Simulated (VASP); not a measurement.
Level of theory: PBE GGA, VASP's PBE PAW potentials (set 64) (plane waves; VASP).

VASP input:

File POSCAR:
```
C31OSi31
1.0
  8.7583314357   0.0000000000   0.0000000000
  0.0000000000   8.7583314357   0.0000000000
  0.0000000000   0.0000000000   8.7583314357
Si C O
31 31 1
Cart
  4.4166688931   0.0470585148   0.0370827753
  6.5617681866   2.1797735277   0.0022771662
  6.5949535044   0.0213265370   2.2016080480
  0.0000000000   0.0000000000   0.0000000000
  2.1464918683   2.1619415649  -0.0106851644
  4.3318356948   4.3642677961  -0.0119551224
  6.5687485768   6.5687485768   0.0000000000
  2.2192736025  -0.0470059648   2.1851073516
  6.5815094657   4.3505697657   2.1545232582
  4.4233252249   0.0445273570   4.3665887539
  6.5658232941   2.1402559363   4.3357681856
  6.5687485768   0.0000000000   6.5687485768
  0.0000000000   4.3791657179   0.0000000000
  2.1895828589   6.5687485768   0.0000000000
  0.0000000000   2.1895828589   2.1895828589
  2.2160417782   4.4099687695   2.1693598716
  4.3791657179   6.5687485768   2.1895828589
  0.0000000000   0.0000000000   4.3791657179
  2.1896441672   2.1857992597   4.3290242704
  4.3897457822   4.3763455351   4.3650122542
  6.5687485768   6.5687485768   4.3791657179
  2.1895828589   0.0000000000   6.5687485768
  4.3791657179   2.1895828589   6.5687485768
  6.5687485768   4.3791657179   6.5687485768
  0.0000000000   6.5687485768   2.1895828589
  0.0000000000   4.3791657179   4.3791657179
  2.1895828589   6.5687485768   4.3791657179
  0.0000000000   2.1895828589   6.5687485768
  2.1895828589   4.3791657179   6.5687485768
  4.3791657179   6.5687485768   6.5687485768
  0.0000000000   6.5687485768   6.5687485768
  5.4770575966   1.0679471436   1.0457184984
  7.6635400062   3.2843742884   1.0947914295
  7.6635400062   1.0947914295   3.2843742884
  1.0947914295   1.0947914295   1.0947914295
  3.3241633881   3.2688545251   1.1434789939
  5.4739571473   5.4739571473   1.0947914295
  7.6635400062   7.6635400062   1.0947914295
  3.3135220154   1.1438643605   3.2928085616
  7.6635400062   5.4739571473   3.2843742884
  5.4739571473   1.0947914295   5.4739571473
  7.6635400062   3.2843742884   5.4739571473
  7.6635400062   1.0947914295   7.6635400062
  1.0947914295   5.4739571473   1.0947914295
  3.2843742884   7.6635400062   1.0947914295
  1.0947914295   3.2843742884   3.2843742884
  3.2843742884   5.4739571473   3.2843742884
  5.4739571473   7.6635400062   3.2843742884
  1.0947914295   1.0947914295   5.4739571473
  3.2843742884   3.2843742884   5.4739571473
  5.4739571473   5.4739571473   5.4739571473
  7.6635400062   7.6635400062   5.4739571473
  3.2843742884   1.0947914295   7.6635400062
  5.4739571473   3.2843742884   7.6635400062
  7.6635400062   5.4739571473   7.6635400062
  1.0947914295   7.6635400062   3.2843742884
  1.0947914295   5.4739571473   5.4739571473
  3.2843742884   7.6635400062   5.4739571473
  1.0947914295   3.2843742884   7.6635400062
  3.2843742884   5.4739571473   7.6635400062
  5.4739571473   7.6635400062   7.6635400062
  1.0947914295   7.6635400062   7.6635400062
  5.4276430907   3.2789966729   3.2530544952
```

**KPOINTS**
```
Regular mesh
0
Gamma
 1 1 1
```

INCAR:
```
EDIFFG = -0.03   # ionic stop
LREAL = Auto   # projection in real space or not
EDIFF = 1E-5   # SCF stop (eV)
ALGO = Fast
NELM = 100
NSW = 70
LCHARG = F
PREC = Normal
NELECT = 253.0
NELMIN = 4
ENCUT = 400
SYSTEM = C31OSi31
ISPIN = 2
LORBIT = 10
NUPDOWN = 3
LWAVE = T
LASPH = T
MAGMOM = 63*0.0476
ISMEAR = 0   # Gaussian
ISIF = 2   # forces and stress, cell fixed
SIGMA = 0.05   # width (eV)
GGA = PE
IBRION = 2
ISYM = 0
```

POTCAR, in this order: Si C O (PBE.64 set). Program: vasp_gam.

What VASP printed:

File OSZICAR:
```
...
   4 F= -.47442884E+03 E0= -.47442884E+03  d E =-.376129E+00  mag=     3.0000
       N       E                     dE             d eps       ncg     rms          rms(c)
DAV:   1    -0.474430378383E+03   -0.15440E-02   -0.16384E+00   752   0.303E+00    0.309E-01
RMM:   2    -0.474433267761E+03   -0.28894E-02   -0.35465E-02   640   0.389E-01    0.130E-01
RMM:   3    -0.474433273748E+03   -0.59873E-05   -0.34844E-03   645   0.139E-01    0.827E-02
RMM:   4    -0.474433280827E+03   -0.70792E-05   -0.82925E-04   647   0.652E-02    0.528E-02
RMM:   5    -0.474433294552E+03   -0.13725E-04   -0.17580E-04   662   0.300E-02    0.251E-02
RMM:   6    -0.474433297507E+03   -0.29546E-05   -0.39260E-05   469   0.146E-02
   5 F= -.47443330E+03 E0= -.47443330E+03  d E =-.380586E+00  mag=     3.0000
       N       E                     dE             d eps       ncg     rms          rms(c)
DAV:   1    -0.474445310013E+03   -0.12015E-01   -0.95426E+01   664   0.230E+01    0.228E+00
RMM:   2    -0.474637629063E+03   -0.19232E+00   -0.22816E+00   640   0.298E+00    0.101E+00
RMM:   3    -0.474640626705E+03   -0.29976E-02   -0.22821E-01   647   0.105E+00    0.645E-01
RMM:   4    -0.474637927243E+03    0.26995E-02   -0.48305E-02   652   0.502E-01    0.376E-01
RMM:   5    -0.474638925162E+03   -0.99792E-03   -0.10131E-02   665   0.234E-01    0.171E-01
RMM:   6    -0.474639070690E+03   -0.14553E-03   -0.27872E-03   691   0.112E-01    0.873E-02
RMM:   7    -0.474639117484E+03   -0.46795E-04   -0.58290E-04   673   0.542E-02    0.392E-02
RMM:   8    -0.474639129274E+03   -0.11790E-04   -0.13583E-04   629   0.264E-02    0.191E-02
RMM:   9    -0.474639134179E+03   -0.49051E-05   -0.42468E-05   481   0.149E-02
   6 F= -.47463913E+03 E0= -.47463913E+03  d E =-.205837E+00  mag=     3.0000
       N       E                     dE             d eps       ncg     rms          rms(c)
DAV:   1    -0.474639145305E+03   -0.16031E-04   -0.36449E-02   760   0.446E-01    0.443E-02
RMM:   2    -0.474639208746E+03   -0.63441E-04   -0.75698E-04   640   0.564E-02    0.195E-02
RMM:   3    -0.474639207587E+03    0.11598E-05   -0.68568E-05   531   0.200E-02    0.119E-02
RMM:   4    -0.474639207282E+03    0.30452E-06   -0.15181E-05   396   0.921E-03
   7 F= -.47463921E+03 E0= -.47463921E+03  d E =-.205910E+00  mag=     3.0000
       N       E                     dE             d eps       ncg     rms          rms(c)
DAV:   1    -0.474675673299E+03   -0.36466E-01   -0.15776E+01   680   0.101E+01    0.104E+00
RMM:   2    -0.474699353913E+03   -0.23681E-01   -0.33233E-01   640   0.136E+00    0.469E-01
RMM:   3    -0.474698667040E+03    0.68687E-03   -0.40715E-02   641   0.507E-01    0.267E-01
RMM:   4    -0.474699248696E+03   -0.58166E-03   -0.10202E-02   655   0.238E-01    0.154E-01
RMM:   5    -0.474699482420E+03   -0.23372E-03   -0.21823E-03   693   0.108E-01    0.858E-02
RMM:   6    -0.474699526644E+03   -0.44224E-04   -0.48984E-04   670   0.509E-02    0.396E-02
RMM:   7    -0.474699536482E+03   -0.98379E-05   -0.11767E-04   627   0.255E-02    0.184E-02
RMM:   8    -0.474699540582E+03   -0.41003E-05   -0.45642E-05   484   0.141E-02
   8 F= -.47469954E+03 E0= -.47469954E+03  d E =-.603333E-01  mag=     3.0000
       N       E                     dE             d eps       ncg     rms          rms(c)
DAV:   1    -0.474699540335E+03   -0.38531E-05   -0.43729E-05   664   0.173E-02    0.442E-03
RMM:   2    -0.474699540454E+03   -0.11870E-06   -0.34312E-06   376   0.463E-03    0.241E-03
RMM:   3    -0.474699540447E+03    0.64501E-08   -0.33610E-07   223   0.196E-03    0.149E-03
RMM:   4    -0.474699540425E+03    0.21850E-07   -0.24698E-08   126   0.146E-03
   9 F= -.47469954E+03 E0= -.47469954E+03  d E =-.603331E-01  mag=     3.0000
       N       E                     dE             d eps       ncg     rms          rms(c)
DAV:   1    -0.474713912746E+03   -0.14372E-01   -0.42968E+00   688   0.538E+00    0.591E-01
RMM:   2    -0.474718118808E+03   -0.42061E-02   -0.85915E-02   640   0.737E-01    0.274E-01
RMM:   3    -0.474717572103E+03    0.54670E-03   -0.12841E-02   640   0.278E-01    0.158E-01
RMM:   4    -0.474717693620E+03   -0.12152E-03   -0.38948E-03   655   0.140E-01    0.913E-02
RMM:   5    -0.474717821354E+03   -0.12773E-03   -0.78973E-04   691   0.626E-02    0.509E-02
RMM:   6    -0.474717828069E+03   -0.67147E-05   -0.14859E-04   647   0.279E-02    0.265E-02
RMM:   7    -0.474717832319E+03   -0.42498E-05   -0.39515E-05   479   0.146E-02
  10 F= -.47471783E+03 E0= -.47471783E+03  d E =-.182919E-01  mag=     3.0000
       N       E                     dE             d eps       ncg     rms          rms(c)
DAV:   1    -0.474718038787E+03   -0.21072E-03   -0.45502E-02   752   0.553E-01    0.615E-02
RMM:   2    -0.474718079147E+03   -0.40360E-04   -0.90013E-04   640   0.754E-02    0.283E-02
RMM:   3    -0.474718071598E+03    0.75488E-05   -0.13072E-04   640   0.282E-02    0.162E-02
RMM:   4    -0.474718071908E+03   -0.31001E-06   -0.37990E-05   465   0.141E-02
  11 F= -.47471807E+03 E0= -.47471807E+03  d E =-.185315E-01  mag=     3.0000
       N       E                     dE             d eps       ncg     rms          rms(c)
DAV:   1    -0.474721073776E+03   -0.30022E-02   -0.99206E-01   680   0.261E+00    0.278E-01
RMM:   2    -0.474721768820E+03   -0.69504E-03   -0.18357E-02   640   0.343E-01    0.126E-01
RMM:   3    -0.474721552884E+03    0.21594E-03   -0.31215E-03   641   0.134E-01    0.714E-02
RMM:   4    -0.474721612837E+03   -0.59953E-04   -0.90588E-04   652   0.664E-02    0.419E-02
RMM:   5    -0.474721641326E+03   -0.28489E-04   -0.18426E-04   667   0.297E-02    0.236E-02
RMM:   6    -0.474721641948E+03   -0.62197E-06   -0.34067E-05   448   0.137E-02
  12 F= -.47472164E+03 E0= -.47472164E+03  d E =-.357004E-02  mag=     3.0000
       N       E                     dE             d eps       ncg     rms          rms(c)
DAV:   1    -0.474721932939E+03   -0.29161E-03   -0.49474E-02   680   0.584E-01    0.618E-02
RMM:   2    -0.474721970763E+03   -0.37824E-04   -0.91629E-04   640   0.769E-02    0.284E-02
RMM:   3    -0.474721959586E+03    0.11177E-04   -0.14647E-04   640   0.296E-02    0.164E-02
RMM:   4    -0.474721961770E+03   -0.21844E-05   -0.43278E-05   484   0.147E-02
  13 F= -.47472196E+03 E0= -.47472196E+03  d E =-.388986E-02  mag=     3.0000
       N       E                     dE             d eps       ncg     rms          rms(c)
DAV:   1    -0.474722778962E+03   -0.81938E-03   -0.22710E-01   688   0.124E+00    0.127E-01
RMM:   2    -0.474723061146E+03   -0.28218E-03   -0.45352E-03   640   0.159E-01    0.553E-02
RMM:   3    -0.474723039708E+03    0.21439E-04   -0.59122E-04   641   0.598E-02    0.323E-02
RMM:   4    -0.474723043289E+03   -0.35815E-05   -0.16443E-04   644   0.293E-02    0.191E-02
RMM:   5    -0.474723049177E+03   -0.58882E-05   -0.34141E-05   455   0.135E-02
  14 F= -.47472305E+03 E0= -.47472305E+03  d E =-.108741E-02  mag=     3.0000
       N       E                     dE             d eps       ncg     rms          rms(c)
DAV:   1    -0.474723049807E+03   -0.65184E-05   -0.88057E-05   672   0.243E-02    0.612E-03
RMM:   2    -0.474723050228E+03   -0.42051E-06   -0.40938E-06   366   0.518E-03    0.392E-03
RMM:   3    -0.474723050268E+03   -0.40185E-07   -0.51373E-07   208   0.216E-03    0.230E-03
RMM:   4    -0.474723050300E+03   -0.31385E-07   -0.15605E-07   147   0.171E-03
  15 F= -.47472305E+03 E0= -.47472305E+03  d E =-.108853E-02  mag=     3.0000
       N       E                     dE             d eps       ncg     rms          rms(c)
DAV:   1    -0.474723252668E+03   -0.20240E-03   -0.90757E-02   688   0.749E-01    0.724E-02
RMM:   2    -0.474723397280E+03   -0.14461E-03   -0.19180E-03   640   0.947E-02    0.312E-02
RMM:   3    -0.474723396247E+03    0.10325E-05   -0.21020E-04   642   0.349E-02    0.192E-02
RMM:   4    -0.474723397180E+03   -0.93246E-06   -0.54782E-05   527   0.167E-02
  16 F= -.47472340E+03 E0= -.47472340E+03  d E =-.346880E-03  mag=     3.0000
```

**OUTCAR**
```
------------------------ aborting loop because EDIFF is reached ----------------------------------------
  FORCE on cell =-STRESS in cart. coord.  units (eV):
  Direction    XX          YY          ZZ          XY          YZ          ZX
  --------------------------------------------------------------------------------------
  Total      -13.7128644    -13.6991259    -13.6978255      1.2687837      1.2860762      1.2815880
  in kB      -32.7020244    -32.6692611    -32.6661598      3.0257570      3.0669957      3.0562923
  external PRESSURE =     -32.6791484 kB  Pullay stress =       0.0000000 kB
  volume of cell :      671.84
      direct lattice vectors                 reciprocal lattice vectors
     8.758331436  0.000000000  0.000000000     0.114176999  0.000000000  0.000000000
     0.000000000  8.758331436  0.000000000     0.000000000  0.114176999  0.000000000
     0.000000000  0.000000000  8.758331436     0.000000000  0.000000000  0.114176999
  FREE ENERGIE OF THE ION-ELECTRON SYSTEM (eV)
  ---------------------------------------------------
  free  energy   TOTEN  =      -474.7233971798 eV

  energy  without entropy=     -474.7233971798  energy(sigma->0) =     -474.72339718

 total charge

# of ion       s       p       d       tot
------------------------------------------
    1        0.699   0.971   0.000   1.670
    2        0.699   0.974   0.000   1.673
    3        0.699   0.974   0.000   1.673
    4        0.697   0.959   0.000   1.657
    5        0.699   0.971   0.000   1.670
    6        0.699   0.974   0.000   1.673
    7        0.697   0.951   0.000   1.648
    8        0.699   0.971   0.000   1.670
    9        0.702   0.909   0.000   1.611
   10        0.699   0.974   0.000   1.673
   11        0.702   0.909   0.000   1.611
   12        0.697   0.951   0.000   1.648
   13        0.697   0.951   0.000   1.648
   14        0.697   0.959   0.000   1.657
   15        0.697   0.961   0.000   1.658
   16        0.699   0.974   0.000   1.673
   17        0.697   0.961   0.000   1.658
   18        0.697   0.951   0.000   1.648
   19        0.699   0.974   0.000   1.673
   20        0.702   0.909   0.000   1.611
   21        0.698   0.963   0.000   1.661
   22        0.697   0.959   0.000   1.657
   23        0.697   0.961   0.000   1.658
   24        0.698   0.963   0.000   1.661
   25        0.701   0.969   0.000   1.670
   26        0.698   0.963   0.000   1.661
   27        0.697   0.951   0.000   1.648
   28        0.701   0.969   0.000   1.670
   29        0.697   0.951   0.000   1.648
   30        0.701   0.969   0.000   1.670
   31        0.696   0.960   0.000   1.656
   32        0.864   1.620   0.000   2.484
   33        0.831   1.705   0.000   2.536
   34        0.831   1.705   0.000   2.536
   35        0.830   1.716   0.000   2.547
   36        0.864   1.619   0.000   2.484
   37        0.831   1.705   0.000   2.536
   38        0.835   1.706   0.000   2.541
   39        0.864   1.619   0.000   2.484
   40        0.834   1.717   0.000   2.551
   41        0.831   1.705   0.000   2.536
   42        0.834   1.717   0.000   2.551
   43        0.835   1.706   0.000   2.541
   44        0.835   1.706   0.000   2.541
   45        0.830   1.716   0.000   2.546
   46        0.831   1.719   0.000   2.550
   47        0.831   1.705   0.000   2.536
   48        0.831   1.719   0.000   2.550
   49        0.835   1.706   0.000   2.541
   50        0.831   1.705   0.000   2.536
   51        0.834   1.717   0.000   2.551
   52        0.831   1.714   0.000   2.545
   53        0.830   1.716   0.000   2.547
   54        0.831   1.719   0.000   2.551
   55        0.831   1.714   0.000   2.545
   56        0.833   1.695   0.000   2.528
   57        0.831   1.714   0.000   2.545
   58        0.835   1.706   0.000   2.541
   59        0.833   1.695   0.000   2.528
   60        0.835   1.706   0.000   2.541
   61        0.833   1.695   0.000   2.528
   62        0.830   1.714   0.000   2.544
   63        1.574   3.554   0.000   5.128
--------------------------------------------------
tot         49.127  85.982   0.000 135.109

 magnetization (x)

# of ion       s       p       d       tot
------------------------------------------
    1       -0.003  -0.005   0.000  -0.008
    2       -0.003  -0.006   0.000  -0.009
    3       -0.003  -0.006   0.000  -0.009
    4       -0.000  -0.001   0.000  -0.001
    5       -0.003  -0.005   0.000  -0.008
    6       -0.003  -0.006   0.000  -0.009
    7       -0.000  -0.001   0.000  -0.001
    8       -0.003  -0.005   0.000  -0.008
    9        0.000   0.001   0.000   0.001
   10       -0.003  -0.006   0.000  -0.009
   11        0.000   0.001   0.000   0.001
   12       -0.000  -0.001   0.000  -0.001
   13       -0.000  -0.001   0.000  -0.001
   14       -0.000  -0.001   0.000  -0.001
   15       -0.000   0.000   0.000  -0.000
   16       -0.003  -0.006   0.000  -0.009
   17       -0.000   0.000   0.000  -0.000
   18       -0.000  -0.001   0.000  -0.001
...
```
(Selected blocks of OUTCAR.)

### CONTCAR
```
C31OSi31
   1.00000000000000
     8.7583314357000006    0.0000000000000000    0.0000000000000000
     0.0000000000000000    8.7583314357000006    0.0000000000000000
     0.0000000000000000    0.0000000000000000    8.7583314357000006
  Si              C               O
    31    31     1
Direct
     0.4973978929512572    0.9990215349655517    0.9987736010145265
     0.7492235795295594    0.2501741916468547    0.9989828603581102
     0.7492367285485194    0.9993137086627444    0.2499056368827060
     0.9992252265489134    0.9991447019637355    0.9988864916791933
     0.2492868683187305    0.2470519627549747    0.9988348255176520
     0.5004758737288626    0.4988454951039268    0.9990456694990544
     0.7506358299824774    0.7495267105179799    0.0002468985053427
     0.2493215111456230    0.9990507173253019    0.2468382187223563
     0.7543595690197759    0.5040947224917260    0.2492440641756586
     0.5004982495745335    0.9993008011053415    0.4985934412551825
     0.7543567961197395    0.2494346170095106    0.5039111146412133
     0.7506562254058077    0.0004249741097289    0.7493184307162921
     0.9998369089178443    0.5003261937562968    0.0002314175888360
     0.2494397911273583    0.7489627506699006    0.9988975544067428
     0.0008387009503898    0.2499466144751473    0.2497068287543850
     0.2495556807812656    0.4989880229023210    0.2499252730770705
     0.5001747758210650    0.7505995640130355    0.2497093627228894
     0.9998766583641649    0.0004690740499083    0.5001402804326559
     0.2495698313726576    0.2502397297188703    0.4986102713361061
     0.4997506735655127    0.5041434255957900    0.5039235395431308
     0.7504965819524020    0.7512286708427914    0.4999611856720215
     0.2494719707172573    0.9991820041256345    0.7486650864718709
     0.5001628248805097    0.2499331748796988    0.7503559821302841
     0.7504755114197043    0.5002208305128958    0.7509744731001817
     0.0001297841240096    0.7499057371705553    0.2492603536456870
     0.0014628587862794    0.5002313680706615    0.4999970378483004
     0.2506854263488218    0.7496027815878437    0.5001555925263146
     0.0001859853888467    0.2494880955705056    0.7496382497909577
     0.2507086696525758    0.5003644103650287    0.7493773792770241
     0.4997790561550687    0.7499190543090547    0.7496627347924681
     0.0001252371772838    0.7499144577396648    0.7496943676244099
     0.6392442483505254    0.1094002526081641    0.1091286127518438
     0.8720784715012402    0.3745505786135150    0.1279889113544405
     0.8721045136124592    0.1282218505896044    0.3743331847446824
     0.1238301824390987    0.1240302187732495    0.1238142742218032
     0.3596828983662714    0.3888751387951718    0.1092528596194991
     0.6247671985458483    0.6218144704262371    0.1279895190385166
     0.8756780166468892    0.8735645504467873    0.1250384106504137
     0.3597408427769248    0.1095291888033784    0.3886024061661932
     0.8753192253979967    0.6250432725117647    0.3761875289333814
     0.6247753116827822    0.1281722995268794    0.6216346401490441
     0.8753189715072484    0.3764328821865935    0.6248263729972343
     0.8756826463674384    0.1252915332883161    0.8732912151515387
     0.1238632348004019    0.6253818267037793    0.1250692172254153
     0.3743400457167034    0.8735703392008397    0.1237794434141458
     0.1252900223584686    0.3754030762218512    0.3750615867433231
     0.3784383480685666    0.6218473551260063    0.3743429092567602
     0.6256561947528284    0.8750152456267376    0.3750402835826266
     0.1239158794266812    0.1253606324631497    0.6250895148407439
     0.3784619022780328    0.3745839920134351    0.6216072104809235
     0.6267172311615576    0.6250818720367404    0.6248084319099253
     0.8752071005603669    0.8754673028638558    0.6246210330498930
     0.3743273846477698    0.1240317963935030    0.8733378746193214
     0.6256070977930016    0.3753351424686771    0.8747353680293727
     0.8751925881708498    0.6248730178604325    0.8752525947359243
     0.1243662558387435    0.8740731301630230    0.3750691492316475
     0.1257360013502815    0.6249081671481402    0.6246877986795608
     0.3756101274054063    0.8736084167037184    0.6251097027255533
     0.1243751690080490    0.3753092059349300    0.8738409515040274
     0.3756232814419598    0.6253732769822190    0.8733754345042372
     0.6256623339281401    0.8740265216810056    0.8738231579874179
     0.1248346648180211    0.8745257072841496    0.8742376011437150
     0.6440323309026391    0.3938136405411676    0.3936245768482402
```

**OUTCAR**
```
 val. band max:        8.0368889217   @ k =   0.0000   0.0000   0.0000

 cond. band min:       7.9778577314   @ k =   0.0000   0.0000   0.0000


 Fermi energy:         8.3567551978

 spin component 1

 k-point     1 :       0.0000    0.0000    0.0000
  band No.  band energies     occupation
      1     -12.8657      1.00000
      2      -7.5308      1.00000
      3      -6.1366      1.00000
      4      -6.1365      1.00000
      5      -6.0567      1.00000
      6      -6.0564      1.00000
      7      -5.9377      1.00000
      8      -5.6424      1.00000
      9      -4.8057      1.00000
     10      -4.8054      1.00000
     11      -4.6996      1.00000
     12      -4.6995      1.00000
     13      -4.6908      1.00000
     14      -4.6903      1.00000
     15      -4.6707      1.00000
     16      -4.6526      1.00000
     17      -4.5678      1.00000
     18      -4.5673      1.00000
     19      -4.3357      1.00000
     20      -4.2596      1.00000
     21      -4.1073      1.00000
     22      -4.1071      1.00000
     23      -3.9184      1.00000
     24      -3.0374      1.00000
     25      -2.7133      1.00000
     26      -2.7125      1.00000
     27      -2.5636      1.00000
     28      -2.5161      1.00000
     29      -2.4787      1.00000
     30      -2.4784      1.00000
     31      -2.3681      1.00000
     32      -2.3678      1.00000
     33      -1.0013      1.00000
     34      -1.0008      1.00000
     35      -0.7831      1.00000
     36      -0.7098      1.00000
     37      -0.3385      1.00000
     38      -0.3380      1.00000
     39       0.0742      1.00000
     40       0.2720      1.00000
     41       0.2725      1.00000
     42       0.6316      1.00000
     43       0.6319      1.00000
     44       0.6652      1.00000
     45       1.0251      1.00000
     46       1.1701      1.00000
     47       1.1705      1.00000
     48       1.5930      1.00000
     49       1.6483      1.00000
...
```

At this cut-off the stress carries a Pulay error, which pulls relaxed volumes low. The cell is charged, with a uniform compensating background. The supercell is sampled at Γ alone, which is coarse: total energies, pressure and levels can be off, energies of defects by several tenths of an eV.

The cell is a supercell with a defect, built from SiC (zinc blende): O_C-vac_Si, charge +1. NUPDOWN holds the total moment at 3 μB, a quartet. Its highest filled spin-up level (8.04 eV) lies above the lowest empty spin-down level (7.98 eV), so this may be an excited state: compare with a run at 1 μB before taking it as the ground state.
